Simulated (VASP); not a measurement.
# Li (P6/mmm) in VASP: further runs, part 2 of 2

VASP 6.6.1. Earlier steps stand in the parts before.

### Step 3. Single point, LDA

This run uses another cell than the first one, of 16.69 Å³/atom, 0.880 times its volume.

Input file INCAR:

```
SYSTEM = Li
PREC = Accurate
ENCUT = 520
EDIFF = 1E-7
ISMEAR = -1
SIGMA = 0.1
LREAL = .FALSE.
LASPH = .TRUE.
NELM = 80
ALGO = Normal
ISIF = 2
LWAVE = .FALSE.
LCHARG = .FALSE.
NBANDS = 12
```

Input file KPOINTS:

```
Automatic mesh
0
G
  9 9 13
  0 0 0
```

Input file POSCAR:

```
Li
1.0
    4.6270083826      0.0000000000      0.0000000000
   -2.3135041913      4.0071068029      0.0000000000
    0.0000000000      0.0000000000      2.7007517002
Li
3
Direct
    0.0000000000      0.0000000000      1.0000000000
    0.3333333333      0.6666666667      0.5000000000
    0.6666666667      0.3333333333      0.5000000000
```

Potentials or basis: VASP PAW LDA potentials, release 64 (Li_sv).

Run with:

```bash
$ cat potpaw_LDA.64/Li_sv/POTCAR > POTCAR
$ mpirun -np 1 vasp_std > vasp.out
```

OUTCAR:

```text
SYSTEM = Li
   PREC = Accurate
   ENCUT = 520
   EDIFF = 1E-7
   ISMEAR = -1
   LREAL = .FALSE.
   LASPH = .TRUE.
   NELM = 80
   ISIF = 2

 ion  position               nearest neighbor table
   1  0.000  0.000  0.000-
   2  0.333  0.667  0.500-
   3  0.667  0.333  0.500-

  LATTYP: Found a hexagonal cell.
 ALAT       =     4.6270083826
 C/A-ratio  =     0.5836928479

  Lattice vectors:

 A1 = (   4.6270083826,   0.0000000000,   0.0000000000)
 A2 = (  -2.3135041913,   4.0071068029,   0.0000000000)
 A3 = (   0.0000000000,   0.0000000000,   2.7007517002)

Analysis of symmetry for initial positions (statically):
=====================================================================
 Subroutine PRICEL returns:
 Original cell was already a primitive cell.

 Routine SETGRP: Setting up the symmetry group for a
 hexagonal supercell.

 Subroutine GETGRP returns: Found 24 space group operations
 (whereof 24 operations were pure point group operations)
 out of a pool of 24 trial point group operations.

The static configuration has the point symmetry D_6h.

Analysis of symmetry for dynamics (positions and initial velocities):
=====================================================================
 Subroutine PRICEL returns:
 Original cell was already a primitive cell.

 Routine SETGRP: Setting up the symmetry group for a
 hexagonal supercell.

 Subroutine GETGRP returns: Found 24 space group operations
 (whereof 24 operations were pure point group operations)
 out of a pool of 24 trial point group operations.

The dynamic configuration has the point symmetry D_6h.

 Subroutine INISYM returns: Found 24 space group operations
 (whereof 24 operations are pure point group operations),
 and found     1 'primitive' translations

----------------------------------------------------------------------------------------

                                     Primitive cell
[... 116 lines left out ...]
  Thomas-Fermi vector in A             =   2.049568
   LORBIT       =      0    0 simple, 1 ext, 2 COOP (PROOUT), +10 PAW based schemes
   GGA     = CA    functional components
   LHFCALC =     F    Hartree Fock is set to
   AEXX    =    0.0000 exact exchange contribution
   IVDW    =     0    specifies the selected vdW correction
   LEPSILON=     F    determine dielectric tensor
   LRPA    =     F    only Hartree local field effects (RPA)
 non-spin polarized calculation
  energy-cutoff  :      520.00
  volume of cell :       50.07
 maximum number of plane-waves:      1384
 NGX is ok and might be reduce to    36
   NGX = 17   NGY = 17   NGZ = 11

 number of electron       8.9999986 magnetization

 Free energy of the ion-electron system (eV)
  ---------------------------------------------------
  ext. energy  EPLUGINS =         0.00000000
  ---------------------------------------------------
  free energy    TOTEN  =        -6.07503420 eV

  energy without entropy =       -6.02910327  energy(sigma->0) =       -6.05206874

 E-fermi :   1.2020     XC(G=0):  -7.6529

 val. band max:        1.1978162610   @ k =   0.4444   0.1111   0.3846
 cond. band min:       1.2070062075   @ k =   0.4444   0.1111   0.3846
 fundamental gap:      0.0091899465
 Fermi energy:         1.2020235463

 k-point     1 :       0.0000    0.0000    0.0000
  band No.  band energies     occupation
      1     -44.1894      2.00000
      2     -44.1427      2.00000
      3     -44.0471      2.00000
      4      -2.5169      2.00000
      5       3.4655      0.00000
      6       3.4655      0.00000
      7       3.5260      0.00000
      8       3.5260      0.00000
      9       8.2347      0.00000
     10       8.4981      0.00000
     11      12.7203      0.00000
     12      17.3159      0.00000
[... 331 lines left out ...]
 k-point    24 :       0.3333    0.3333    0.0769
  band No.  band energies     occupation
      1     -44.1634      2.00000
      2     -44.1634      2.00000
      3     -44.0482      2.00000
      4      -0.3767      2.00000
      5      -0.3185      2.00000
      6      -0.3185      2.00000
      7       8.0502      0.00000
      8       8.0877      0.00000
      9       8.0877      0.00000
     10      13.3147      0.00000
     11      13.3147      0.00000
     12      13.8956      0.00000

 [... further k-points ...]
[... 5 lines left out ...]
  --------------------------------------------------------------------------------------
  -------------------------------------------------------------------------------------
  Total        0.6983609      0.6983609      0.7609856      0.0000000      0.0000000     -0.0000000
  in kB       22.3447070     22.3447070     24.3484406      0.0000000      0.0000000     -0.0000000
  external PRESSURE =      23.0126182 kB  Pullay stress =       0.0000000 kB

 VOLUME and BASIS-vectors are now :
 -----------------------------------------------------------------------------
  energy-cutoff  :      520.00
  volume of cell :       50.07
      direct lattice vectors                 reciprocal lattice vectors
     4.627008383  0.000000000  0.000000000     0.216122366  0.124778306  0.000000000
    -2.313504191  4.007106803  0.000000000     0.000000000  0.249556613  0.000000000
     0.000000000  0.000000000  2.700751700     0.000000000  0.000000000  0.370267285

 POSITION                                       TOTAL-FORCE (eV/Angst)
 -----------------------------------------------------------------------------------
      0.00000      0.00000      0.00000        -0.000000      0.000000      0.000000
     -0.00000      2.67140      1.35038         0.000000     -0.000000      0.000000
      2.31350      1.33570      1.35038         0.000000      0.000000      0.000000
 -----------------------------------------------------------------------------------
    total drift:                                0.000000      0.000000     -0.000000

  FREE ENERGIE OF THE ION-ELECTRON SYSTEM (eV)
  ---------------------------------------------------
  free  energy   TOTEN  =        -6.0750341988 eV

  energy  without entropy=       -6.0291032744  energy(sigma->0) =       -6.05206874
```

OSZICAR:

```text
N       E                     dE             d eps       ncg     rms          rms(c)
DAV:   1     0.272260076543E+02    0.27226E+02   -0.35431E+03  2016   0.668E+02
DAV:   2     0.655552379749E-02   -0.27219E+02   -0.26361E+02  2380   0.152E+02
DAV:   3    -0.598835247325E+01   -0.59949E+01   -0.59398E+01  3816   0.406E+01
DAV:   4    -0.607473424347E+01   -0.86382E-01   -0.86327E-01  2528   0.788E+00
DAV:   5    -0.607645278339E+01   -0.17185E-02   -0.17184E-02  3128   0.871E-01    0.379E-01
DAV:   6    -0.607520910704E+01    0.12437E-02   -0.18574E-03  3860   0.207E-01    0.242E-01
DAV:   7    -0.607503368616E+01    0.17542E-03   -0.41196E-03  3944   0.299E-01    0.661E-02
DAV:   8    -0.607503231815E+01    0.13680E-05   -0.95465E-05  2580   0.978E-02    0.317E-03
DAV:   9    -0.607503420052E+01   -0.18824E-05   -0.13855E-05  3100   0.304E-02    0.328E-03
DAV:  10    -0.607503419883E+01    0.16806E-08   -0.20700E-07  2284   0.391E-03
   1 F= -.60750342E+01 E0= -.60520687E+01  d E =-.459309E-01
```

stdout:

```text
POSCAR found type information on POSCAR Li
 POSCAR found :  1 types and       3 ions
 scaLAPACK will be used
 LDA part: xc-table for (Slater(with rela. corr.)+CA(PZ))
 , standard interpolation
 POSCAR, INCAR and KPOINTS ok, starting setup
 FFT: planning ... GRIDC
 FFT: planning ... GRID_SOFT
 FFT: planning ... GRID
 WAVECAR not read
 entering main loop
```

Run time: 20 s. Hardware: 1 thread of Intel Xeon 6975P-C, shared host; peak memory 0.16 GiB.

What came out:

| Property | Result |
| --- | --- |
| Free energy | -6.0750 eV |
| Band gap on the k mesh | none (metal or under the smearing width) |

Levels at points of the mesh, in eV from the Fermi level:
```tsv
k point	band 2	band 3	band 4	band 5	band 6	band 7
(0.00, 0.00, 0.00)	-45.34	-45.25	-3.72	2.26	2.26	2.32
```

Caveat: the cutoff is under 1.25 times the usual one of these potentials, so pressure, stress and relaxed cells hold a basis-set (Pulay) error.

### Step 4. Single point, LDA

This run uses another cell than the first one, of 17.45 Å³/atom, 0.920 times its volume.

Input file INCAR:

```
ALGO = Normal
EDIFF = 1E-6
ENCUT = 520
GGA = CA
ISIF = 2
ISMEAR = -1
LASPH = True
LCHARG = False
LREAL = False
LWAVE = False
NBANDS = 12
NELM = 60
PREC = Accurate
SIGMA = 0.1
```

Input file KPOINTS:

```
k-points
0
Gamma
  9 9 13
```

Input file POSCAR:

```
Li
1.0
    4.6960783922      0.0000000000      0.0000000000
   -2.3480391961      4.0669231858      0.0000000000
    0.0000000000      0.0000000000      2.7410673708
Li
3
Direct
    0.0000000000      0.0000000000      1.0000000000
    0.3333333333      0.6666666667      0.5000000000
    0.6666666667      0.3333333333      0.5000000000
```

Run with:

```bash
$ cat potpaw_LDA.64/Li_sv/POTCAR > POTCAR
$ mpirun -np 1 vasp_std > vasp.out
```

Wall time 22 s (1 thread of Intel Xeon 6975P-C, shared host); peak memory 0.16 GiB.

It converged, with:

```
Free energy            : -6.1030 eV
Band gap on the k mesh : none (metal or under the smearing width)
```

Levels at points of the mesh, in eV from the Fermi level:
```csv
k point,band 1,band 2,band 3,band 4,band 5,band 6,band 7,band 8,band 9
"(0.00, 0.00, 0.00)",-45.46,-45.42,-45.32,-3.67,2.22,2.22,2.28,2.28,6.75
```

Caveat: the cutoff is under 1.25 times the usual one of these potentials, so pressure, stress and relaxed cells hold a basis-set (Pulay) error.

### Step 5. Single point, LDA

This run uses another cell than the first one, of 18.21 Å³/atom, 0.960 times its volume.

Input file INCAR:

```
SYSTEM = Li
PREC = Accurate ; ENCUT = 520
EDIFF = 1E-7 ; ISMEAR = -1
SIGMA = 0.1 ; LREAL = .False.
LASPH = .True. ; NELM = 100
ALGO = Normal ; ISIF = 2
LWAVE = .False. ; LCHARG = .True.
GGA = CA ; LELF = .True.
LVHAR = .True. ; NBANDS = 12
```

Input file KPOINTS:

```
regular mesh
0
Gamma
  9 9 13
  0 0 0
```

Input file POSCAR:

```
Li
1.0
    4.7631742914      0.0000000000      0.0000000000
   -2.3815871457      4.1250299390      0.0000000000
    0.0000000000      0.0000000000      2.7802307673
Li
3
Direct
    0.0000000000      0.0000000000      1.0000000000
    0.3333333333      0.6666666667      0.5000000000
    0.6666666667      0.3333333333      0.5000000000
```

Potentials or basis: VASP PAW LDA potentials, release 64 (Li_sv).

Run with:

```bash
$ cat potpaw_LDA.64/Li_sv/POTCAR > POTCAR
$ mpirun -np 1 vasp_std > vasp.out
```

OUTCAR:

```text
SYSTEM = Li
   PREC = Accurate
   ENCUT = 520
   EDIFF = 1E-7
   ISMEAR = -1
   LREAL = .False.
   LASPH = .True.
   NELM = 100
   ISIF = 2
   GGA = CA

 ion  position               nearest neighbor table
   1  0.000  0.000  0.000-
   2  0.333  0.667  0.500-
   3  0.667  0.333  0.500-

  LATTYP: Found a hexagonal cell.
 ALAT       =     4.7631742914
 C/A-ratio  =     0.5836928479

  Lattice vectors:

 A1 = (   4.7631742914,   0.0000000000,   0.0000000000)
 A2 = (  -2.3815871457,   4.1250299390,   0.0000000000)
 A3 = (   0.0000000000,   0.0000000000,   2.7802307673)

Analysis of symmetry for initial positions (statically):
=====================================================================
 Subroutine PRICEL returns:
 Original cell was already a primitive cell.

 Routine SETGRP: Setting up the symmetry group for a
 hexagonal supercell.

 Subroutine GETGRP returns: Found 24 space group operations
 (whereof 24 operations were pure point group operations)
 out of a pool of 24 trial point group operations.

The static configuration has the point symmetry D_6h.

[... 167 lines left out ...]
 fundamental gap:      0.0167723996
 Fermi energy:         0.9232515389

 k-point     1 :       0.0000    0.0000    0.0000
  band No.  band energies     occupation
      1     -44.6002      2.00000
      2     -44.5660      2.00000
      3     -44.4696      2.00000
      4      -2.7029      2.00000
      5       3.0930      0.00000
      6       3.0930      0.00000
      7       3.1550      0.00000
      8       3.1550      0.00000
      9       7.4005      0.00000
     10       7.6090      0.00000
     11      11.7849      0.00000
     12      16.0715      0.00000
[... 331 lines left out ...]
 k-point    24 :       0.3333    0.3333    0.0769
  band No.  band energies     occupation
      1     -44.5813      2.00000
      2     -44.5813      2.00000
      3     -44.4698      2.00000
      4      -0.6066      2.00000
      5      -0.5550      2.00000
      6      -0.5550      2.00000
      7       7.3423      0.00000
      8       7.3823      0.00000
      9       7.3823      0.00000
     10      12.3315      0.00000
     11      12.3315      0.00000
     12      12.8871      0.00000

 [... further k-points ...]
[... 5 lines left out ...]
  --------------------------------------------------------------------------------------
  -------------------------------------------------------------------------------------
  Total        0.1687151      0.1687151      0.2631488      0.0000000     -0.0000000      0.0000000
  in kB        4.9483460      4.9483460      7.7180501      0.0000000     -0.0000000      0.0000000
  external PRESSURE =       5.8715807 kB  Pullay stress =       0.0000000 kB

 VOLUME and BASIS-vectors are now :
 -----------------------------------------------------------------------------
  energy-cutoff  :      520.00
  volume of cell :       54.63
      direct lattice vectors                 reciprocal lattice vectors
     4.763174291  0.000000000  0.000000000     0.209944029  0.121211241  0.000000000
    -2.381587146  4.125029939  0.000000000     0.000000000  0.242422483  0.000000000
     0.000000000  0.000000000  2.780230767     0.000000000  0.000000000  0.359682373

 POSITION                                       TOTAL-FORCE (eV/Angst)
 -----------------------------------------------------------------------------------
      0.00000      0.00000      0.00000         0.000000      0.000000      0.000000
     -0.00000      2.75002      1.39012        -0.000000      0.000000     -0.000000
      2.38159      1.37501      1.39012         0.000000     -0.000000      0.000000
 -----------------------------------------------------------------------------------
    total drift:                                0.000000      0.000000     -0.000000

  FREE ENERGIE OF THE ION-ELECTRON SYSTEM (eV)
  ---------------------------------------------------
  free  energy   TOTEN  =        -6.1186969245 eV

  energy  without entropy=       -6.0717970246  energy(sigma->0) =       -6.09524697
```

stdout:

```text
POSCAR found type information on POSCAR Li
 POSCAR found :  1 types and       3 ions
 scaLAPACK will be used
 LDA part: xc-table for (Slater(with rela. corr.)+CA(PZ))
 , standard interpolation
 POSCAR, INCAR and KPOINTS ok, starting setup
 FFT: planning ... GRIDC
 FFT: planning ... GRID_SOFT
 FFT: planning ... GRID
 WAVECAR not read
 entering main loop
```

Wall time 29 s (1 thread of Intel Xeon 6975P-C, shared host); peak memory 0.17 GiB.

Results:

| Quantity | Value |
| --- | --- |
| Free energy | -6.1187 eV |
| Band gap on the k mesh | none (metal or under the smearing width) |

Levels at points of the mesh, in eV from the Fermi level:
```csv
k point,band 1,band 2,band 3,band 4,band 5,band 6,band 7,band 8
"(0.00, 0.00, 0.00)",-45.52,-45.49,-45.39,-3.63,2.17,2.17,2.23,2.23
```

Caveat: the cutoff is under 1.25 times the usual one of these potentials, so pressure, stress and relaxed cells hold a basis-set (Pulay) error.

### Step 6. Single point, LDA

Input file INCAR:

```
SYSTEM = Li
  PREC = Accurate
  ENCUT = 520
  EDIFF = 1E-6
  ISMEAR = -1
  SIGMA = 0.1
  LREAL = .FALSE.
  LASPH = .TRUE.
  NELM = 80
  ALGO = Normal
  ISIF = 2
  LWAVE = .FALSE.
  LCHARG = .FALSE.
  NBANDS = 12
```

Input file KPOINTS:

```
regular mesh
0
G
  9 9 13
  0 0 0
```

Input file POSCAR:

```
Li
1.0
    4.8284313634      0.0000000000      0.0000000000
   -2.4142156817      4.1815442211      0.0000000000
    0.0000000000      0.0000000000      2.8183208535
Li
3
Direct
    0.0000000000      0.0000000000      1.0000000000
    0.3333333333      0.6666666667      0.5000000000
    0.6666666667      0.3333333333      0.5000000000
```

Potentials or basis: VASP PAW LDA potentials, release 64 (Li_sv).

Run with:

```bash
$ cat potpaw_LDA.64/Li_sv/POTCAR > POTCAR
$ mpirun -np 1 vasp_std > vasp.out
```

Wall time 24 s (1 thread of Intel Xeon 6975P-C, shared host); peak memory 0.17 GiB.

The run converged. Its results:

```yaml
Free_energy: -6.1242 eV
Band_gap_on_the_k_mesh: none (metal or under the smearing width)
```

Levels at points of the mesh, in eV from the Fermi level:
```csv
k point,band 1,band 2,band 3,band 4,band 5,band 6,band 7,band 8
"(0.00, 0.00, 0.00)",-45.59,-45.56,-45.46,-3.58,2.13,2.13,2.19,2.19
```

Caveat: the cutoff is under 1.25 times the usual one of these potentials, so pressure, stress and relaxed cells hold a basis-set (Pulay) error.

### Step 7. The runs side by side

| cell | k mesh | gap on the mesh (eV) |
| --- | --- | --- |
| P6/mmm, 18.97 Å³/atom | 7 × 7 × 10 | none |
| P6/mmm, 16.69 Å³/atom | 9 × 9 × 13 | none |
| P6/mmm, 17.45 Å³/atom | 9 × 9 × 13 | none |
| P6/mmm, 18.21 Å³/atom | 9 × 9 × 13 | none |
| P6/mmm, 18.97 Å³/atom | 9 × 9 × 13 | none |

Alike in all rows: task single point; level LDA; potentials or basis VASP PAW LDA potentials, release 64 (Li_sv); no spin polarisation; cutoff (eV) 520; smearing fermi-dirac 0.1 eV.

Every run on the cell as given and a fine mesh finds a metal.

Caveats: the cutoff is under 1.25 times the usual one of these potentials, so pressure, stress and relaxed cells hold a basis-set (Pulay) error.

Absolute energies hang on the potentials; compare differences alone.
